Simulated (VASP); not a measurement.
Output of a VASP run:

### OSZICAR
```
       N       E                     dE             d eps       ncg     rms          rms(c)
DAV:   1    -0.542584966916E+01   -0.54258E+01   -0.40937E-05   360   0.175E-02    0.319E-03
DAV:   2    -0.542584977277E+01   -0.10362E-06   -0.17264E-06   264   0.603E-03    0.148E-03
DAV:   3    -0.542584987423E+01   -0.10146E-06   -0.44557E-07   264   0.397E-03    0.575E-04
DAV:   4    -0.542584992639E+01   -0.52151E-07   -0.78714E-08   192   0.150E-03
   1 F= -.54258499E+01 E0= -.54218090E+01  d E =-.121227E-01
```

File OUTCAR:
```
------------------------ aborting loop because EDIFF is reached ----------------------------------------
  FORCE on cell =-STRESS in cart. coord.  units (eV):
  Direction    XX          YY          ZZ          XY          YZ          ZX
  --------------------------------------------------------------------------------------
  Total       -0.0021154     -0.0021154     -0.2473567      0.0000000      0.0000000      0.0000000
  in kB       -0.0029071     -0.0029071     -0.3399182      0.0000000      0.0000000      0.0000000
  external PRESSURE =      -0.1152441 kB  Pullay stress =       0.0000000 kB
  volume of cell :     1165.90
      direct lattice vectors                 reciprocal lattice vectors
     7.467048000  0.000000000  0.000000000     0.133921732  0.077319751  0.000000000
    -3.733524000  6.466653000  0.000000000     0.000000000  0.154639502  0.000000000
     0.000000000  0.000000000 24.145228000     0.000000000  0.000000000  0.041416051
 POSITION                                       TOTAL-FORCE (eV/Angst)
 -----------------------------------------------------------------------------------
     -0.00000      4.31110      8.50495        -0.000000      0.000000      0.029910
      0.00000      0.00000      9.85658         0.000000     -0.000000      0.002537
      3.73353      2.15555     11.10729        -0.000000     -0.000000     -0.004497
     -0.00000      4.31110     13.03794         0.000000      0.000000      0.004497
      0.00000      0.00000     14.28865         0.000000      0.000000     -0.002537
      3.73353      2.15555     15.64028         0.000000      0.000000     -0.029910
 -----------------------------------------------------------------------------------
    total drift:                                0.000000     -0.000000      0.000000
  FREE ENERGIE OF THE ION-ELECTRON SYSTEM (eV)
  ---------------------------------------------------
  free  energy   TOTEN  =        -5.4258499264 eV

  energy  without entropy=       -5.4137272747  energy(sigma->0) =       -5.42180904

 total charge

# of ion       s       p       d       tot
------------------------------------------
    1        1.983   5.545   0.003   7.531
    2        1.986   5.546   0.004   7.536
    3        1.977   5.554   0.006   7.537
    4        1.977   5.554   0.006   7.537
    5        1.986   5.546   0.004   7.536
    6        1.983   5.545   0.003   7.531
--------------------------------------------------
tot         11.892  33.292   0.026  45.209
```
(Selected blocks of OUTCAR.)

POSCAR:
```
K(111) slab
1
    7.4670480000     0.0000000000     0.0000000000
   -3.7335240000     6.4666530000     0.0000000000
    0.0000000000     0.0000000000    24.1452280000
K
6
Direct
  0.3333330000   0.6666670000   0.3522414008
  0.0000000000   0.0000000000   0.4082204459
  0.6666670000   0.3333330000   0.4600200694
  0.3333330000   0.6666670000   0.5399799306
  0.0000000000   0.0000000000   0.5917795541
  0.6666670000   0.3333330000   0.6477585992
```

Task: Reconstruct the remaining input files.

Result: This is not unique; one that fits is the input of the run itself, PBE GGA, plane waves, VASP's PBE PAW potentials (set 64).

File KPOINTS:
```
kpoints
0
Gamma
5 5 1
```

**INCAR**
```
SYSTEM = K(111) slab
PREC = Normal
ENCUT = 400
EDIFF = 1E-6
NELM = 100
ALGO = Normal
LREAL = .FALSE.
LASPH = .TRUE.
ISMEAR = 1
SIGMA = 0.1
GGA = PE
LWAVE = .FALSE.
LCHARG = .FALSE.
NELMIN = 4
LDIPOL = .TRUE.
IDIPOL = 3
DIPOL = 0.5 0.5 0.5
LVHAR = .TRUE.
LORBIT = 11
```

POTCAR, in this order: K_sv (PBE.64 set). Program: vasp_std. Read from the step before: WAVECAR.

The cell is a thin slab with vacuum, built from K (bcc): (111) face.
